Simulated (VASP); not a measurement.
Given:

```xyz
2
Lattice="1.7647 -3.0566 0.0000 1.7647 3.0566 0.0000 0.0000 0.0000 5.4409" Properties=species:S:1:pos:R:3 pbc="T T T"
Tm     1.7647     1.0189     1.3602
Tm     1.7647    -1.0189     4.0807
```

The numbers are results of optB88-vdW, VASP's PBE PAW potentials (set 64) (plane waves; VASP), not measurements. Numerical set-up: 520 eV cut-off, 13×13×8 Γ-centred mesh, tetrahedra with Blöchl corrections, potentials Tm_3.

The 4f electrons are frozen in the core of the lanthanide potential, so 4f levels and their magnetism are missing. Only 13 bands were computed, which leaves out states higher above the Fermi level, so the density of states is given only up to about 1 eV above it.

### Question
Tabulate the total density of states (states/eV per cell) against energy (eV; zero at the valence-band maximum or, without a gap, the Fermi level).

### Answer

```
E (eV) | DOS (states/eV)
    -9.91 |  0.00
    -9.72 |  0.00
    -9.44 |  0.00
    -9.24 |  0.00
    -9.05 |  0.00
    -8.76 |  0.00
    -8.57 |  0.00
    -8.38 |  0.00
    -8.09 |  0.00
    -7.90 |  0.00
    -7.61 |  0.00
    -7.42 |  0.00
    -7.22 |  0.00
    -6.94 |  0.00
    -6.74 |  0.00
    -6.55 |  0.00
    -6.26 |  0.00
    -6.07 |  0.00
    -5.88 |  0.00
    -5.59 |  0.05
    -5.40 | # 0.11
    -5.21 | # 0.16
    -4.92 | # 0.20
    -4.72 | ## 0.24
    -4.44 | ## 0.29
    -4.24 | ## 0.33
    -4.05 | ### 0.36
    -3.76 | ### 0.42
    -3.57 | ### 0.47
    -3.38 | #### 0.52
    -3.09 | #### 0.63
    -2.90 | ##### 0.72
    -2.71 | ###### 0.83
    -2.42 | ######## 1.19
    -2.23 | ########### 1.62
    -2.03 | ########## 1.50
    -1.75 | ########## 1.44
    -1.55 | ########## 1.45
    -1.26 | ############# 1.82
    -1.07 | ############ 1.77
    -0.88 | ############# 1.84
    -0.59 | ############ 1.71
    -0.40 | ################## 2.58
    -0.21 | ######################## 3.45
     0.08 | ######################### 3.61
     0.27 | ################## 2.64
     0.47 | ######### 1.30
     0.75 | ########## 1.46
     0.95 | ########### 1.62
     1.14 | ################# 2.40
```
Within 2 eV below the Fermi level the largest weight inside VASP's projection spheres is Tm d, then Tm p.

The compound is Tm in the hcp structure. It was relaxed first.
